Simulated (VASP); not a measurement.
Here is the system:

```
La
1.0
    1.88718    -3.26869     0.00000
    1.88718     3.26869     0.00000
    0.00000     0.00000    12.06384
La
4
Direct
  0.00000   0.00000   0.50000
  0.00000   0.00000   0.00000
  0.33333   0.66667   0.25000
  0.66667   0.33333   0.75000
```

Calculation: PBE GGA, VASP's PBE PAW potentials (set 64) (plane waves; VASP). Numerical set-up: 480 eV cut-off, 18×18×4 Γ-centred mesh, first-order Methfessel-Paxton smearing of 0.10 eV, potentials La.

Each row applies one change to this cell, which was relaxed at other settings and keeps the small stress of the first row; at a fixed cut-off the stress holds a Pulay part, so it need not integrate to ΔE exactly. Stress is in GPa, positive when the cell is compressed.

```tsv
change	ΔE (meV/atom)	σxx	σyy	σzz	largest shear component, with its sign (GPa)	largest force (eV/Å)
none	0.0	-0.03	-0.03	0.10	0.00	0.000
isotropic strain of +0.5 %	0.4	-0.40	-0.40	-0.27	0.00	0.000
isotropic strain of -0.5 %	0.9	0.36	0.36	0.50	0.00	0.000
isotropic strain of +1.0 %	[?]	[?]	[?]	[?]	[?]	[?]
isotropic strain of -1.0 %	[?]	[?]	[?]	[?]	[?]	[?]
isotropic strain of +1.5 %	5.2	-1.10	-1.10	-0.98	0.00	0.000
isotropic strain of -1.5 %	6.7	1.17	1.17	1.33	0.00	0.000
isotropic strain of +2.0 %	9.5	-1.43	-1.43	-1.31	0.00	0.000
isotropic strain of -2.0 %	11.7	1.60	1.60	1.77	0.00	0.000
isotropic strain of +2.5 %	15.0	-1.75	-1.75	-1.62	0.00	0.000
isotropic strain of -2.5 %	18.1	2.04	2.04	2.24	0.00	0.000
isotropic strain of +3.0 %	21.7	-2.05	-2.05	-1.93	0.00	0.000
isotropic strain of -3.0 %	25.9	2.50	2.50	2.72	0.00	0.000
```

Question: What belongs in the gaps?

Answer: 
- isotropic strain of -1.0 %, ΔE (meV/atom): 3.1
- isotropic strain of -1.0 %, σxx: 0.75
- isotropic strain of -1.0 %, σyy: 0.75
- isotropic strain of -1.0 %, σzz: 0.90
- isotropic strain of -1.0 %, largest shear component, with its sign (GPa): 0.00
- isotropic strain of -1.0 %, largest force (eV/Å): 0.000
- isotropic strain of +1.0 %, ΔE (meV/atom): 2.2
- isotropic strain of +1.0 %, σxx: -0.76
- isotropic strain of +1.0 %, σyy: -0.76
- isotropic strain of +1.0 %, σzz: -0.63
- isotropic strain of +1.0 %, largest shear component, with its sign (GPa): 0.00
- isotropic strain of +1.0 %, largest force (eV/Å): 0.000

Failed runs are left out, and for metals the shear rows, which the mesh's noise covers.

The compound is La in the dhcp structure.
